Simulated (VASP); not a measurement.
Here is the system:

```xyz
80
Lattice="9.1758 -4.8066 0.0004 9.1758 4.8066 0.0004 6.6576 0.0000 7.9357" Properties=species:S:1:pos:R:3 pbc="T T T"
Ti    10.6661     0.0009     3.3606
Al     4.4016     0.0000     1.3968
Al     1.8507     0.0000     0.5873
Al     8.1180     0.0430     2.5439
Al    13.9828     0.0000     7.3488
Al     7.7305     0.0000     5.3647
Al     5.1795     0.0000     4.5552
Al    11.4318     0.0000     6.5393
Al    15.2419     2.4033     3.3812
Al     8.9896     2.4033     1.3970
Al     6.4386     2.4033     0.5875
Al    12.6909     2.4033     2.5716
Al    18.5707     2.4033     7.3490
Al    12.3184     2.4033     5.3649
Al     9.8060     2.3644     4.5757
Al    16.0198     2.4033     6.5395
Al    15.2419    -2.4033     3.3812
Al     8.9896    -2.4033     1.3970
Al     6.4386    -2.4033     0.5875
Al    12.6909    -2.4033     2.5716
Al    18.5707    -2.4033     7.3490
Al    12.3184    -2.4033     5.3649
Al     9.7564    -2.3677     4.5160
Al    16.0198    -2.4033     6.5395
Al    19.8298     0.0000     3.3814
Al    13.5775     0.0000     1.3972
Al    11.0257    -0.0496     0.6178
Al    17.2789     0.0000     2.5718
Al    23.1586     0.0000     7.3492
Al    16.9063     0.0000     5.3651
Al    14.3554     0.0000     4.5556
Al    20.6077     0.0000     6.5397
O      4.7906    -0.9325     2.9760
O      5.1759     1.6679     1.7619
O      7.7141     0.9325     0.9923
O      6.8403     0.7354     3.7458
O      7.3288    -1.6679     2.2064
O      5.6644    -0.7354     0.2224
O      8.1194    -0.9325     6.9438
O      8.5047     1.6679     5.7297
O     11.0912     0.9497     4.9726
O     10.1691     0.7354     7.7137
O     10.6576    -1.6679     6.1742
O      9.0391    -0.6968     4.1948
O      9.3652     1.4282     2.9800
O      9.7638     4.0712     1.7621
O     12.3020     3.3358     0.9925
O     11.4282     3.1387     3.7460
O     11.9076     0.7832     2.1907
O     10.2523     1.6679     0.2227
O     12.7073     1.4708     6.9440
O     13.0926     4.0712     5.7299
O     15.6308     3.3358     4.9603
O     14.7570     3.1387     7.7139
O     15.2456     0.7354     6.1744
O     13.5811     1.6679     4.1905
O      9.3785    -3.3358     2.9762
O      9.7970    -0.7507     1.7370
O     12.3020    -1.4708     0.9925
O     11.4312    -1.6434     3.7130
O     11.9167    -4.0712     2.2066
O     10.2523    -3.1387     0.2227
O     12.7073    -3.3358     6.9440
O     13.0926    -0.7354     5.7299
O     15.6308    -1.4708     4.9603
O     14.7570    -1.6679     7.7139
O     15.2456    -4.0712     6.1744
O     13.5811    -3.1387     4.1905
O     13.9664    -0.9325     2.9764
O     14.3517     1.6679     1.7623
O     16.8899     0.9325     0.9927
O     16.0161     0.7354     3.7462
O     16.5047    -1.6679     2.2068
O     14.8402    -0.7354     0.2229
O     17.2952    -0.9325     6.9443
O     17.6805     1.6679     5.7302
O     20.2188     0.9325     4.9605
O     19.3449     0.7354     7.7141
O     19.8335    -1.6679     6.1746
O     18.1691    -0.7354     4.1907
```
Cell charge -2.

Method: PBE GGA, VASP's PBE PAW potentials (set 64) (plane waves; VASP 6.6.1). Run with PREC = Normal, LREAL = Auto, ISYM = 0, NELECT = 387.0, EDIFF = 1E-5, 400 eV cut-off, 1×1×1 Γ-centred mesh, Gaussian smearing of 0.050 eV, potentials Ti Al O. Starting moments (MAGMOM): 80*0.0125. The cell's moment is fixed (NUPDOWN = 1).

The cell is charged, with a uniform compensating background. The supercell is sampled at Γ alone, which is coarse: total energies, pressure and levels can be off, energies of defects by several tenths of an eV.

The ions are relaxed. What does this cell relax into?

```xyz
80
Lattice="9.1758 -4.8066 0.0004 9.1758 4.8066 0.0004 6.6576 0.0000 7.9357" Properties=species:S:1:pos:R:3 pbc="T T T"
Ti    10.7334     0.0012     3.4034
Al     4.4015     0.0023     1.3952
Al     1.8516     0.0007     0.5863
Al     8.1215     0.0006     2.5762
Al    13.9891     0.0114     7.3533
Al     7.7272    -0.0023     5.3689
Al     5.1851    -0.0134     4.5541
Al    11.4282    -0.0001     6.5559
Al    15.2522     2.4011     3.3712
Al     8.9885     2.4111     1.3940
Al     6.4392     2.4110     0.6006
Al    12.6955     2.4212     2.5622
Al    18.5806     2.3981     7.3435
Al    12.3169     2.4059     5.3943
Al     9.7708     2.3900     4.5534
Al    16.0205     2.4009     6.5372
Al    15.2444    -2.4108     3.3889
Al     8.9899    -2.4072     1.3892
Al     6.4479    -2.3942     0.5761
Al    12.6932    -2.4164     2.5605
Al    18.5795    -2.3944     7.3472
Al    12.3289    -2.4293     5.3532
Al     9.7727    -2.3959     4.5436
Al    16.0218    -2.4015     6.5358
Al    19.8355    -0.0015     3.3907
Al    13.5889     0.0261     1.3810
Al    11.0251     0.0067     0.5969
Al    17.2788     0.0014     2.5728
Al    23.1659     0.0007     7.3498
Al    16.9186     0.0000     5.3666
Al    14.3491     0.0002     4.5522
Al    20.6060     0.0006     6.5368
O      4.7915    -0.9318     2.9705
O      5.1735     1.6673     1.7623
O      7.7053     0.9376     0.9968
O      6.8347     0.7279     3.7425
O      7.3256    -1.6631     2.1958
O      5.6636    -0.7308     0.2221
O      8.1171    -0.9277     6.9464
O      8.4988     1.6691     5.7319
O     11.0481     1.0482     5.1312
O     10.1703     0.7461     7.7304
O     10.6549    -1.6629     6.1756
O      8.9010    -0.7905     4.2107
O      9.2958     1.5425     2.9719
O      9.7643     4.0736     1.7546
O     12.3126     3.3469     0.9764
O     11.4298     3.1410     3.7392
O     12.0257     0.8213     2.0476
O     10.2484     1.6729     0.2148
O     12.7435     1.4860     6.9734
O     13.1004     4.0669     5.7326
O     15.5988     3.3204     4.9674
O     14.7664     3.1468     7.7158
O     15.2479     0.7336     6.1764
O     13.5708     1.6621     4.1878
O      9.3741    -3.3411     2.9711
O      9.7085    -0.7497     1.6650
O     12.2991    -1.4745     0.9909
O     11.4753    -1.8663     3.7795
O     11.9216    -4.0889     2.2064
O     10.2508    -3.1444     0.2215
O     12.7162    -3.3339     6.9403
O     13.0838    -0.7328     5.7182
O     15.6343    -1.4719     4.9566
O     14.7372    -1.6754     7.6814
O     15.2531    -4.0753     6.1819
O     13.6201    -3.1610     4.2050
O     13.9522    -0.9255     2.9758
O     14.3991     1.6780     1.7530
O     16.9015     0.9292     0.9874
O     16.0188     0.7385     3.7457
O     16.4758    -1.6435     2.2015
O     14.8468    -0.7307     0.2266
O     17.2917    -0.9283     6.9411
O     17.6777     1.6670     5.7232
O     20.2117     0.8834     4.9796
O     19.3601     0.7420     7.6595
O     19.8238    -1.6237     6.2038
O     18.1649    -0.7377     4.1911
```
Cell charge -2. The cell ends with 1.00 μB, on the first 30 sites 1.76 -0.01 -0.01 -0.01 -0.01 -0.01 -0.01 -0.01 -0.01 -0.01 -0.01 -0.01 -0.01 -0.01 -0.01 -0.01 -0.01 -0.01 -0.01 -0.01 -0.01 -0.01 -0.01 -0.01 -0.01 -0.01 -0.01 -0.01 -0.01 -0.01 μB.

How much energy does the relaxation gain?

The energy (σ→0) changes by -24.3 meV/atom, in 15 ionic steps.

The cell is a supercell with a defect, built from Al2O3 (corundum): Ti_Al, charge -2. The moment on Ti (1.76 μB) exceeds the cell's 1.00 μB: about two unpaired electrons sit on Ti, while another of opposite spin is spread over the host, as in a conduction-band state. So this isn't a charge of -2 bound at the defect. The total moment was imposed, and a higher-spin state may lie lower.
